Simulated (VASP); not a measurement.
OSZICAR of a VASP run on NbN:

### OSZICAR
```
       N       E                     dE             d eps       ncg     rms          rms(c)
DAV:   1    -0.130124489002E+03   -0.13012E+03   -0.70200E-04  2992   0.157E-01    0.478E-02
DAV:   2    -0.130125056169E+03   -0.56717E-03   -0.57715E-03  3048   0.444E-01    0.111E-01
DAV:   3    -0.130124364205E+03    0.69196E-03   -0.33311E-03  3040   0.328E-01    0.267E-02
DAV:   4    -0.130124346575E+03    0.17630E-04   -0.21804E-04  2768   0.738E-02    0.397E-03
DAV:   5    -0.130124348051E+03   -0.14761E-05   -0.14716E-05  2368   0.170E-02    0.173E-03
DAV:   6    -0.130124348193E+03   -0.14199E-06   -0.12261E-06  1600   0.571E-03
   1 F= -.13012435E+03 E0= -.13012535E+03  d E =0.300475E-02
```

Task: Which electronic solver shows in the log?

Result: It is blocked Davidson (ALGO = Normal, or the opening steps of other solvers). The INCAR had ALGO = Normal.

Task: Can the final energy be trusted as converged?

Result: The calculation finished and met its thresholds. It stopped with EDIFF = 1E-6, NELM = 100 (PBEsol GGA, plane waves, VASP's PBE PAW potentials (set 64)).

The cell is a thin slab with vacuum, built from NbN (rock salt, the cubic δ form, which competes with hexagonal ones): (100) face.
